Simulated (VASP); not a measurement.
A run of VASP 6.6.1 is set up as follows.

The input INCAR:

```
SYSTEM = TiGe
PREC = Accurate
ENCUT = 520
EDIFF = 1E-6
ISMEAR = 0
SIGMA = 0.1
LREAL = .False.
LASPH = .True.
NELM = 100
ALGO = Normal
ISIF = 2
LWAVE = .False.
LCHARG = .False.
GGA = PS
NBANDS = 20
```

Contents of KPOINTS:

```
Automatic mesh
0
Gamma
  6 6 6
  0 0 0
```

Contents of POSCAR:

```
TiGe
1.0
    0.0000000000      3.2417708902      3.2417708902
    3.2417708902      0.0000000000      3.2417708902
    3.2417708902      3.2417708902      0.0000000000
Ti Ge
1 1
Direct
    0.0000000000      0.0000000000      0.0000000000
    0.2500000000      0.2500000000      0.2500000000
```

Potentials or basis: VASP PAW PBE potentials, release 64 (Ti_sv, Ge_d).

Launch:

```sh
$ cat potpaw_PBE.64/Ti_sv/POTCAR potpaw_PBE.64/Ge_d/POTCAR > POTCAR
$ mpirun -np 1 vasp_std > vasp.out
```

Q: Estimate the pressure.

A: -11.5 GPa.

Q: What does it give for the band gap on the k mesh?

A: 0.42 eV, indirect (least direct gap 0.45 eV).

Caveat: the PAW data sets were made with another functional, which shifts forces and pressure a little. A k mesh can miss the band edges.

Run time: the PBEsol single point behind this (2 atoms in its input) took 24 s on one MPI rank of Intel Xeon Platinum 8488C (Sapphire Rapids). The host was shared with other jobs.
